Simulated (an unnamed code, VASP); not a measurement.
# PtSe2 in two plane-wave programs, part 2 of 2

Wanted: the spread between two codes on one cell, functional and k mesh. The cell is generated by rule, not measured, and may not be a known phase. The cell is taken from a series of runs on this material, whose earlier steps may have relaxed, scaled, displaced or heated it; both programs get it as it stands.

VASP 6.6.1 and the unnamed code.

So far. Step 2 (VASP: single point, LDA, pair 1): The run ends at a pressure of -0.70 GPa, with forces up to 0.56 eV/Å. Step 3 (unnamed code: single point, LDA, pair 1): The run ends at a pressure of -0.96 GPa, with forces up to 0.56 eV/Å.

The structure was built from a prototype and need not be the compound's stable phase.

**5. The unnamed code: single point, LDA, pair 2**

Level of this step: the unnamed code beside VASP: Kohn-Sham DFT, plane waves, LDA (unnamed code).

With cell and atoms fixed, the geometry can't cause a difference; cores, projectors, grids and the points listed under the comparison can.

The cell is taken from a series of runs on this material, whose earlier steps may have relaxed, scaled, displaced or heated it; both programs get it as it stands.

The input, input.yaml:

```yaml
crystal:
  lattice:
    - [0.0, 0.0, 3.963005764]
    - [5.6340289577, 0.0, 0.0]
    - [0.0, 11.2680579154, 0.0]
  atoms:
    - { symbol: Pt, position: [0.0, -0.0158986487, -0.0071268037] }
    - { symbol: Pt, position: [0.0, 0.0158986487, 0.5071268037] }
    - { symbol: Pt, position: [0.5, 0.4841013513, 0.2571268037] }
    - { symbol: Pt, position: [0.5, 0.5158986487, 0.7428731963] }
    - { symbol: Se, position: [0.0, 0.3482293531, 0.133991439] }
    - { symbol: Se, position: [0.0, 0.2715134949, 0.675879985] }
    - { symbol: Se, position: [0.0, 0.7220258486, 0.3299232546] }
    - { symbol: Se, position: [0.0, 0.6582313035, 0.8602053214] }
    - { symbol: Se, position: [0.5, 0.8482293531, 0.116008561] }
    - { symbol: Se, position: [0.5, 0.7715134949, 0.574120015] }
    - { symbol: Se, position: [0.5, 0.1582313035, 0.3897946786] }
    - { symbol: Se, position: [0.5, 0.2220258486, 0.9200767454] }
kpoints:
  mp_grid: { grid: [10, 6, 4] }
hamiltonian:
  xc: lda
scf:
  occupations: { method: methfessel_paxton, width: 0.2 }
output:
  forces: true
  stress: true
  eigenvalues: true
  write_density: true
  write_potential: true
  elf: true
  volumetric_format: npy
```

The run is started by

```
> dft run input.yaml --threads 8 --pin off --max-ram 14336MiB --backend cpu --events-out ev --progress --plain --runs-dir out
```

Numbers of over 12 decimals in the logs are rounded to 6 here.

The program printed:

```text
[...]
Crystal: 12 atoms, lattice volume = 251.590 Å³
Basis set: ecut = 420 eV, 4919 PW (Γ)
Bands: 120, of which v1, the nominal top of the filled ones, is band 100 counted from 1 (99 counted from 0)
Symmetry: 4 space group operations
[...]
k-points: 72 of 240 (time reversal used)
[...]
k-point 0: bands = [... 96 lower, 11.3999, 11.4718, 12.1589, 12.2223, 12.3155, 13.2772, 13.5211, 13.8888, ... 16 higher]
  k-point 1: bands = [... 96 lower, 11.3207, 11.4343, 11.8475, 12.0661, 12.4313, 13.2825, 13.4664, 13.8712, ... 16 higher]
  k-point 2: bands = [... 96 lower, 11.3690, 11.4749, 11.5676, 11.8596, 12.5646, 13.2902, 13.2923, 13.7778, ... 16 higher]
  k-point 71: bands = [... 96 lower, 11.1868, 11.1868, 11.3869, 11.3869, 11.9933, 11.9933, 12.3487, 12.3487, ... 16 higher]
[key lines of the parts left out:]
SCF converged after 7 iterations
Free energy (F): -92047.617184 eV
Fermi energy:    11.860526 eV
P = ⅓ Tr σ = -1.7790 GPa (-17.790 kbar)
```

Run time: 71 s. Hardware: 8 threads of Arm Neoverse N1, shared host; peak memory 2.2 GiB.

The run ends at a pressure of -1.78 GPa, with forces up to 0.83 eV/Å.

**6. VASP: single point, LDA, pair 2**

The same cell, functional (in two slightly different forms), mesh and smearing now go to VASP, with its own data sets.

The input, INCAR:

```
SYSTEM = PtSe2
PREC = Accurate
ENCUT = 500
EDIFF = 1E-06
NELM = 120
ISMEAR = 1
SIGMA = 0.2
LREAL = .FALSE.
ALGO = Normal
GGA = PW92
NBANDS = 56
LASPH = .TRUE.
LORBIT = 11
LWAVE = .FALSE.
LCHARG = .FALSE.
ISIF = 2
GGA_COMPAT = .FALSE.
KPAR = 2
```

The input, POSCAR:

```
PtSe2
1.0
    0.0000000000      0.0000000000      3.9630057640
    5.6340289577      0.0000000000      0.0000000000
    0.0000000000     11.2680579154      0.0000000000
Pt Se
4 8
Direct
    1.0000000000      0.9841013513      0.9928731963
    1.0000000000      0.0158986487      0.5071268037
    0.5000000000      0.4841013513      0.2571268037
    0.5000000000      0.5158986487      0.7428731963
    1.0000000000      0.3482293531      0.1339914390
    1.0000000000      0.2715134949      0.6758799850
    1.0000000000      0.7220258486      0.3299232546
    1.0000000000      0.6582313035      0.8602053214
    0.5000000000      0.8482293531      0.1160085610
    0.5000000000      0.7715134949      0.5741200150
    0.5000000000      0.1582313035      0.3897946786
    0.5000000000      0.2220258486      0.9200767454
```

The input, KPOINTS:

```
Automatic mesh
0
Gamma
10 6 4
0 0 0
```

PAW data sets: Pt and Se (LDA family, release 64).

The run is started by

```
> mpirun -np 2 vasp_std
```

The program printed:

```text
[banner, memory and clock lines left out]
running    2 mpi-ranks, on    1 nodes
[...]
[... a notice as in an earlier step ...]

 LDA part: xc-table for (Slater(with rela. corr.)+PW92), standard interpolation
 POSCAR, INCAR and KPOINTS ok, starting setup
[...]
entering main loop
       N       E                     dE             d eps       ncg     rms          rms(c)
DAV:   1     0.502662550322E+03    0.50266E+03   -0.38912E+04  8064   0.136E+03
DAV:   2    -0.300179665599E+02   -0.53268E+03   -0.51332E+03  9424   0.261E+02
DAV:   3    -0.678015430961E+02   -0.37784E+02   -0.36471E+02  9576   0.661E+01
DAV:   4    -0.686040907943E+02   -0.80255E+00   -0.79835E+00  9344   0.103E+01
[...]
DAV:  13    -0.648706717410E+02    0.20167E-04   -0.18944E-04  8968   0.480E-02    0.175E-02
DAV:  14    -0.648706720702E+02   -0.32925E-06   -0.21973E-05  9208   0.225E-02    0.130E-02
DAV:  15    -0.648706717952E+02    0.27496E-06   -0.13593E-06  5032   0.571E-03
   1 F= -.64870672E+02 E0= -.64870425E+02  d E =-.741663E-03
```

Parts of OUTCAR (step 6):

```text
  Total       -0.5465637     -0.3274342     -6.3095848      0.0000000      0.0000000      0.0000000
  in kB       -3.4806350     -2.0851717    -40.1807940      0.0000000      0.0000000      0.0000000
  external PRESSURE =     -15.2488669 kB  Pullay stress =       0.0000000 kB

 POSITION                                       TOTAL-FORCE (eV/Angst)
 -----------------------------------------------------------------------------------
      5.54446     11.18775      0.00000         0.614128      0.573357      0.000000
      0.08957      5.71433      0.00000        -0.155026     -0.171826      0.000000
      2.72744      2.89732      1.98150         0.614128     -0.573357      0.000000
      2.90659      8.37074      1.98150        -0.155026      0.171826      0.000000
      1.96193      1.50982      0.00000         0.144752      0.008383      0.000000
      1.52971      7.61585      0.00000        -0.000410      0.462000      0.000000
      4.06791      3.71759      0.00000        -0.113979     -0.080314      0.000000
      3.70849      9.69284      0.00000        -0.489465     -0.152404      0.000000
      4.77895      1.30719      1.98150         0.144752     -0.008383      0.000000
      4.34673      6.46922      1.98150        -0.000410     -0.462000      0.000000
      0.89148      4.39223      1.98150        -0.489465      0.152404      0.000000
      1.25090     10.36748      1.98150        -0.113979      0.080314      0.000000
 -----------------------------------------------------------------------------------
    total drift:                               -0.000065      0.000000      0.000000

  FREE ENERGIE OF THE ION-ELECTRON SYSTEM (eV)
  ---------------------------------------------------
  free  energy   TOTEN  =       -64.8706717952 eV

  energy  without entropy=      -64.8699301320  energy(sigma->0) =      -64.87042457

[... 2 parts as in an earlier step ...]

[... 1 further part left out ...]
[key lines of the parts left out:]
E-fermi :   5.6018
```

The run ends at a pressure of -1.52 GPa, with forces up to 0.84 eV/Å.

**7. Differences**

What differs besides the data sets and the points named for the pairs above, as far as they apply: the data sets hold 200 valence electrons in the unnamed code (on its default PAW (the set named soft_2) files) and 88 in VASP. Total energies have different zeros and are not compared.

The two programs side by side:

```
      quantity  unnamed  VASP  difference
pressure (GPa)   -1.78  -1.52       -0.25
```

Forces on 9 of the 12 atoms, those with the largest forces and the largest differences (eV/Å; atoms numbered as in POSCAR):

```
atom        unnamed x, y, z           VASP x, y, z
 Pt1    0.609, 0.567, 0.000    0.614, 0.573, 0.000
 Pt2  -0.148, -0.162, 0.000  -0.155, -0.172, 0.000
 Pt3   0.609, -0.567, 0.000   0.614, -0.573, 0.000
 Pt4   -0.148, 0.162, 0.000   -0.155, 0.172, 0.000
 Se6   -0.002, 0.456, 0.000    0.000, 0.462, 0.000
 Se7  -0.121, -0.086, 0.000  -0.114, -0.080, 0.000
 Se8  -0.487, -0.147, 0.000  -0.489, -0.152, 0.000
Se10  -0.002, -0.456, 0.000   0.000, -0.462, 0.000
Se11   -0.487, 0.147, 0.000   -0.489, 0.152, 0.000
```

The forces differ by 4.9 meV/Å r.m.s., which is 1.8 % of the r.m.s. force of 0.266 eV/Å (both taken over all components).

**8. What came out**

```json
{
 "r.m.s. force difference (single point, LDA, pair 1)": "2.3 % of the r.m.s. force",
 "r.m.s. force difference (single point, LDA, pair 2)": "1.8 % of the r.m.s. force"
}
```

In words: The r.m.s. force difference is 2.3 % of the r.m.s. force (single point, LDA, pair 1), within the 3 % picked in this series as the mark of a large difference. The data sets hold unlike numbers of valence electrons (200 in the unnamed code and 88 in VASP), so part of the differences may come from the potentials. Such differences can come from data sets, numerical settings and the points named under the comparisons, not from the functional's error against experiment.

[Lines on the potential files, build, host, timing and source positions are cut from VASP's logs without a mark.]

[Logs are printed without paths, hosts, clocks, repeated set-up lines and the standing remarks that a program may print on its own settings, such as how far it seeks lower states.]

[Hosts, paths, dates, database ids (printed as entryN), source tags and the programs' standing remarks are cut or masked in the printed files.]

[VASP runs that did not converge can be left out without a line of their own.]
